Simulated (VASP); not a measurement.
Computed with PBEsol GGA, VASP's PBE PAW potentials (set 64) (plane waves; VASP).

VASP ran on this input.

INCAR:
```
ALGO = Normal
EDIFF = 1E-7
ENCUT = 520
GGA = PS
ICHARG = 11
ISMEAR = 0
LASPH = T
LCHARG = F
LORBIT = 11
LREAL = F
LWAVE = F
NELM = 100
PREC = Accurate
SIGMA = 0.05
SYSTEM = Mg2Si
```

### KPOINTS
```
k-points along high-symmetry lines
15
Line-mode
Reciprocal
  0.000000   0.000000   0.000000 ! GAMMA
  0.500000   0.000000   0.500000 ! X

  0.500000   0.000000   0.500000 ! X
  0.625000   0.250000   0.625000 ! U

  0.375000   0.375000   0.750000 ! K
  0.000000   0.000000   0.000000 ! GAMMA

  0.000000   0.000000   0.000000 ! GAMMA
  0.500000   0.500000   0.500000 ! L

  0.500000   0.500000   0.500000 ! L
  0.500000   0.250000   0.750000 ! W

  0.500000   0.250000   0.750000 ! W
  0.500000   0.000000   0.500000 ! X
```

### POSCAR
```
Mg2Si
1
   -0.0000000000     3.1613015048     3.1613015048
    3.1613015048    -0.0000000000     3.1613015048
    3.1613015048     3.1613015048    -0.0000000000
Mg Si
2 1
Direct
  0.2500000000   0.2500000000   0.2500000000
  0.7500000000   0.7500000000   0.7500000000
  0.0000000000   1.0000000000   0.0000000000
```

POTCAR, in this order: Mg Si (PBE.64 set). Program: vasp_std. Read from the step before: CHGCAR.

Output

OUTCAR:
```
 ion  position               nearest neighbor table
   1  0.250  0.250  0.250-   3 2.74   3 2.74   3 2.74   3 2.74   2 3.16   2 3.16   2 3.16   2 3.16
                             2 3.16   2 3.16
   2  0.750  0.750  0.750-   3 2.74   3 2.74   3 2.74   3 2.74   1 3.16   1 3.16   1 3.16   1 3.16
                             1 3.16   1 3.16
   3  0.000  0.000  0.000-   2 2.74   2 2.74   2 2.74   1 2.74   1 2.74   1 2.74   2 2.74   1 2.74
  LATTYP: Found a face centered cubic cell.
 ALAT       =     6.3226030096
 Subroutine PRICEL returns:
 Original cell was already a primitive cell.
 Subroutine GETGRP returns: Found 48 space group operations
The static configuration has the point symmetry O_h .
The dynamic configuration has the point symmetry O_h .
 Subroutine INISYM returns: Found 48 space group operations
   k-points           NKPTS =     90   k-points in BZ     NKDIM =     90   number of bands    NBANDS=      8
   number of dos      NEDOS =    301   number of ions     NIONS =      3
   total plane-waves  NPLWV =  46656
   dimension x,y,z NGX =    36 NGY =   36 NGZ =   36
   dimension x,y,z NGXF=    72 NGYF=   72 NGZF=   72
   ions per type =               2   1
   PREC   = accura    normal or accurate (medium, high low for compatibility)
   ISTART =      0    job   : 0-new  1-cont  2-samecut
   ICHARG =     11    charge: 1-file 2-atom 10-const
   ISPIN  =      1    spin polarized calculation?
   LNONCOLLINEAR =      F non collinear calculations
   LSORBIT =      F    spin-orbit coupling
   INIWAV =      1    electr: 0-lowe 1-rand  2-diag
   ENCUT  =  520.0 eV  38.22 Ry    6.18 a.u.   8.31  8.31  8.31*2*pi/ulx,y,z
   NELM   =    100;   NELMIN=  2; NELMDL= -5     # of ELM steps
   EDIFF  = 0.1E-06   stopping-criterion for ELM
   LREAL  =      F    real-space projection
   NLSPLINE    = F    spline interpolate recip. space projectors
   LMAXMIX     =    2 max onsite mixed and CHGCAR
   VOSKOWN=      0    Vosko Wilk Nusair interpolation
   EDIFFG = 0.1E-05   stopping-criterion for IOM
   NSW    =      0    number of steps for IOM
   NBLOCK =      1;   KBLOCK =      1    inner block; outer block
   IBRION =     -1    ionic relax: 0-MD 1-quasi-New 2-CG
   NFREE  =      0    steps in history (QN), initial steepest desc. (CG)
   ISIF   =      2    stress and relaxation
   ISYM   =      2    0-nonsym 1-usesym 2-fastsym
   TEIN   =    0.0    initial temperature
   TEBEG  =    0.0;   TEEND  =   0.0 temperature during run
   SMASS  =  -3.00    Nose mass-parameter (am)
   PSTRESS=    0.0 pullay stress
   NELECT =       8.0000    total number of electrons
   EFERMI =   0.00;   METHOD = LEGACY
   ISMEAR =     0;   SIGMA  =   0.05  broadening in eV -4-tet -1-fermi 0-gaus
   IALGO  =     38    algorithm
   LDIAG  =      T    sub-space diagonalisation (order eigenvalues)
   IMIX   =      4    mixing-type and parameters
     AMIX     =   0.40;   BMIX     =  1.00
     AMIX_MAG =   1.60;   BMIX_MAG =  1.00
     AMIN     =   0.10
   GGA     = PS    functional components
   VOSKOWN =     0    Vosko Wilk Nusair interpolation
   LHFCALC =     F    Hartree Fock is set to
   LHFONE  =     F    Hartree Fock one center treatment
   AEXX    =    0.0000 exact exchange contribution
   IVDW    =     0    specifies the selected vdW correction
   LEPSILON=     F    determine dielectric tensor
   LRPA    =     F    only Hartree local field effects (RPA)
  energy-cutoff  :      520.00
  volume of cell :       63.19
      direct lattice vectors                 reciprocal lattice vectors
     0.000000000  3.161301505  3.161301505    -0.158162706  0.158162706  0.158162706
     3.161301505  0.000000000  3.161301505     0.158162706 -0.158162706  0.158162706
     3.161301505  3.161301505  0.000000000     0.158162706  0.158162706 -0.158162706
 k-point     1 :   0.0000 0.0000 0.0000  plane waves:    1687
 k-point     2 :   0.0357 0.0000 0.0357  plane waves:    1707
 k-point     3 :   0.0714 0.0000 0.0714  plane waves:    1723
 k-point     4 :   0.1071 0.0000 0.1071  plane waves:    1719
 k-point     5 :   0.1429 0.0000 0.1429  plane waves:    1720
 k-point     6 :   0.1786 0.0000 0.1786  plane waves:    1708
 k-point     7 :   0.2143 0.0000 0.2143  plane waves:    1708
...
```

File OSZICAR:
```
       N       E                     dE             d eps       ncg     rms          rms(c)
DAV:   1     0.528615340541E+01    0.52862E+01   -0.28632E+03  1440   0.724E+02
DAV:   2    -0.812642053919E+01   -0.13413E+02   -0.13021E+02  2032   0.630E+01
DAV:   3    -0.847803518734E+01   -0.35161E+00   -0.32164E+00  1920   0.106E+01
DAV:   4    -0.848234071158E+01   -0.43055E-02   -0.43034E-02  2240   0.886E-01
DAV:   5    -0.848238745664E+01   -0.46745E-04   -0.46745E-04  1968   0.490E-02
DAV:   6    -0.848238750145E+01   -0.44814E-07   -0.45360E-07  2288   0.259E-03
   1 F= -.84823875E+01 E0= -.84817292E+01  d E =-.131657E-02
```

### OUTCAR
```
 val. band max:        3.6350966416   @ k =   0.0000   0.0000   0.0000

 cond. band min:       3.7429861116   @ k =   0.5000   0.0000   0.5000



 k-point     1 :       0.0000    0.0000    0.0000
  band No.  band energies     occupation
      1      -5.5430      2.00000
      2       3.6351      1.92690
      3       3.6351      1.92690
      4       3.6351      1.92690
      5       5.5280      0.00000
      6       6.1954      0.00000
      7       6.1954      0.00000
      8       6.1954      0.00000

 k-point     2 :       0.0357    0.0000    0.0357
  band No.  band energies     occupation
      1      -5.5274      2.00000
      2       3.5124      2.00000
      3       3.5804      1.99916
      4       3.5804      1.99916
      5       5.6590      0.00000
      6       6.1451      0.00000
      7       6.2718      0.00000
      8       6.2718      0.00000

 k-point     3 :       0.0714    0.0000    0.0714
  band No.  band energies     occupation
      1      -5.4805      2.00000
      2       3.2151      2.00000
      3       3.4344      2.00000
      4       3.4344      2.00000
      5       5.9718      0.00000
      6       6.0061      0.00000
      7       6.4826      0.00000
      8       6.4826      0.00000

 k-point     4 :       0.1071    0.0000    0.1071
  band No.  band energies     occupation
      1      -5.4029      2.00000
      2       2.8405      2.00000
      3       3.2333      2.00000
      4       3.2333      2.00000
      5       5.8054      0.00000
      6       6.3216      0.00000
      7       6.7900      0.00000
      8       6.7900      0.00000

 k-point     5 :       0.1429    0.0000    0.1429
  band No.  band energies     occupation
      1      -5.2953      2.00000
      2       2.4374      2.00000
      3       3.0087      2.00000
      4       3.0087      2.00000
      5       5.5714      0.00000
      6       6.4825      0.00000
      7       7.1602      0.00000
      8       7.1603      0.00000
...
```

The density is held fixed in this step, so its total energy and stress have no physical meaning.

The compound is Mg2Si in the antifluorite structure. It was relaxed first.
